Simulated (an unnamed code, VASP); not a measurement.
# TePtS in VASP and in the unnamed code

POSCAR

```
TePtS
1.0
    3.8619408719      0.0000000000      0.0000000000
   -1.9309704359      3.3445389030      0.0000000000
    0.0000000000      0.0000000000     30.5757022432
Pt S Te
1 1 1
Direct
    0.3333333333      0.6666666667      0.2940919642
    0.6666666667      0.3333333333      0.3376786564
    0.6666666667      0.3333333333      0.2512835047
```

The input INCAR.step1:

```
SYSTEM = TePtS
PREC = Accurate
ENCUT = 520
ISMEAR = 0
SIGMA = 0.01
LREAL = .False.
LASPH = .True.
NELM = 80
LDIPOL = .True.
IDIPOL = 3
DIPOL = 0.5 0.5 0.294
NBANDS = 18
GGA = PE
ALGO = Normal
EDIFF = 1E-4
LWAVE = .True.
LCHARG = .False.
```

The input INCAR.step2:

```
SYSTEM = TePtS
PREC = Accurate
ENCUT = 520
EDIFF = 1E-6
ISMEAR = 0
SIGMA = 0.01
LREAL = .False.
LASPH = .True.
NELM = 80
ALGO = Normal
ISIF = 2
LWAVE = .False.
LCHARG = .False.
LDIPOL = .True.
IDIPOL = 3
DIPOL = 0.5 0.5 0.294
METAGGA = R2SCAN
LMIXTAU = .True.
NBANDS = 18
ISTART = 1
```

Contents of KPOINTS:

```
regular mesh
0
Gamma
  6 6 1
  0 0 0
```

Input for the unnamed code:

```yaml
crystal:
  lattice:
    - [3.8619408719, 0.0, 0.0]
    - [-1.9309704359, 3.344538903, 0.0]
    - [0.0, 0.0, 30.5757022432]
  atoms:
    - { symbol: Pt, position: [0.3333333333, 0.6666666667, 0.2940919642] }
    - { symbol: S, position: [0.6666666667, 0.3333333333, 0.3376786564] }
    - { symbol: Te, position: [0.6666666667, 0.3333333333, 0.2512835047] }
  periodic: [true, true, false]
kpoints:
  mp_grid: { grid: [6, 6, 1] }
hamiltonian:
  xc: r2scan
scf:
  occupations: { method: fixed }
output:
  optics:
    e_range: [0, 12]
    de: 0.05
    sigma: 0.1
    bands: { spectra_wanted_up_to: 12 }
```

Alike in both runs: task single point; functional r2SCAN; k mesh 6 × 6 × 1; no spin polarisation.

|  | VASP | unnamed code |
| --- | --- | --- |
| version | VASP 6.6.1 | unnamed code |
| potentials or method | VASP PAW PBE potentials, release 64 (Pt, S, Te) | plane waves, PAW |
| plane-wave cutoff (eV) | 520 | 500 |
| occupations | gaussian, width 0.01 eV | fixed |
| valence electrons in the cell | 22 | 40 |

|  | VASP | unnamed code | unnamed code less VASP |
| --- | --- | --- | --- |
| gap on the k mesh at the Fermi level (eV) | 0.43 | 0.43 | 0.000 |

The two sets of potentials don't hold the same shells in valence.

Caveats: spin-orbit coupling is left out, which moves the levels of the heavy elements.

How long it took:

- unnamed code: 64 s of wall time on 2 threads of an AMD EPYC 7R13 (Zen 3), started by `dft run input.yaml --threads 2 --pin off --max-ram 20275MiB --backend cpu --events-out ev --progress --plain --runs-dir out`.

Each time is that of a single run on a shared host, so it is rough. A run may also have computed things that aren't shown. The unnamed code was a development build. These times show the scale of the cost.
